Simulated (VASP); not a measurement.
Computed with PBE GGA, VASP's PBE PAW potentials (set 64) (plane waves; VASP 6.6.1).

Input for VASP

File KPOINTS:
```
Automatic mesh
0
Gamma
11 11 1
0 0 0
```

**POSCAR**
```
HfS2
1
    3.6051180000     0.0000000000     0.0000000000
   -1.8025600000     3.1221240000     0.0000000000
    0.0000000000     0.0000000000    16.9379160000
Hf S
1 2
Direct
 -0.0054070000  -0.0114400000   0.4998600000
  0.3351180000   0.6666550000   0.5858880000
  0.6702880000   0.3447850000   0.4142520000
```

### INCAR
```
SYSTEM  =  HfS2
PREC  =  Accurate; ENCUT  =  300; LREAL  =  .False.
LASPH  =  .True.
EDIFF  =  1E-6; NELM  =  100; ALGO  =  Normal
LMAXMIX  =  6
ISMEAR  =  -1; SIGMA  =  0.1
GGA  =  PE
ISIF  =  2
LWAVE  =  .False.; LCHARG  =  .False.
```

POTCAR, in this order: Hf_pv S (PBE.64 set). Program: vasp_std.

The cell holds a wide vacuum, so values per volume refer to the whole cell.

Predict the energy per atom (σ→0).

```json
{
 "energy per atom (σ→0)": "-7.631 eV/atom"
}
```

File OSZICAR:
```
...
DAV:  16    -0.228937923193E+02   -0.25687E-04   -0.64015E-06  2357   0.814E-03    0.184E-02
DAV:  17    -0.228938670044E+02   -0.74685E-04   -0.43309E-06  2088   0.937E-03    0.140E-02
DAV:  18    -0.228939031873E+02   -0.36183E-04   -0.21679E-06  2094   0.517E-03    0.820E-03
DAV:  19    -0.228939223451E+02   -0.19158E-04   -0.92599E-07  1937   0.307E-03    0.691E-03
DAV:  20    -0.228939299100E+02   -0.75649E-05   -0.59627E-07  1860   0.271E-03    0.104E-03
DAV:  21    -0.228939309282E+02   -0.10182E-05   -0.47134E-08  1867   0.951E-04    0.612E-04
DAV:  22    -0.228939318757E+02   -0.94751E-06   -0.52094E-08  1727   0.727E-04
   1 F= -.22893932E+02 E0= -.22893808E+02  d E =-.248041E-03
```

The cell is a single HfS2 sheet with vacuum, built from a generated structure (P-3m1) whose atoms were then moved at random off their symmetric sites. The energy is that of this distorted sheet, not of the relaxed one.
